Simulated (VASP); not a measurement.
A cell of MnAs (NiAs type) near equilibrium:

```xyz
4
Lattice="1.8231 -3.1578 0.0000 1.8231 3.1578 0.0000 0.0000 0.0000 5.4966" Properties=species:S:1:pos:R:3 pbc="T T T"
Mn     0.0000     0.0000     2.7483
Mn     0.0000     0.0000     0.0000
As     1.8231     1.0526     1.3741
As     1.8231    -1.0526     4.1224
```
Starting moments (μB, in the order of the record's atoms Mn Mn As As): 2.9 2.9 -0.1 -0.1.

Computed with PBE GGA, VASP's PBE PAW potentials (set 64) (plane waves; VASP).

```json
[
 {"run": "as it is", "ΔE (meV/atom)": "0.0", "σxx": "0.11", "σyy": "0.11", "σzz": "0.07", "largest shear component, with its sign (GPa)": "0.00", "largest force (eV/Å)": "0.000", "moment (μB)": "5.58"},
 {"run": "after one change", "ΔE (meV/atom)": "38.6", "σxx": "11.26", "σyy": "5.18", "σzz": "9.79", "largest shear component, with its sign (GPa)": "0.00", "largest force (eV/Å)": "0.367", "moment (μB)": "4.90"}
]
```
Stress is in GPa, positive when the cell is compressed.

Task: Name the change that produced these shifts.
A. atom 3 (As) moved by -0.100 Å along y
B. biaxial strain of -4.0 % in the xz plane
C. isotropic strain of -0.5 %
D. biaxial strain of -2.0 % in the xz plane

Result: B, biaxial strain of -4.0 % in the xz plane

The compound is MnAs in the NiAs type structure. The spin order is the one that the start imposed; others were not tried in this run.
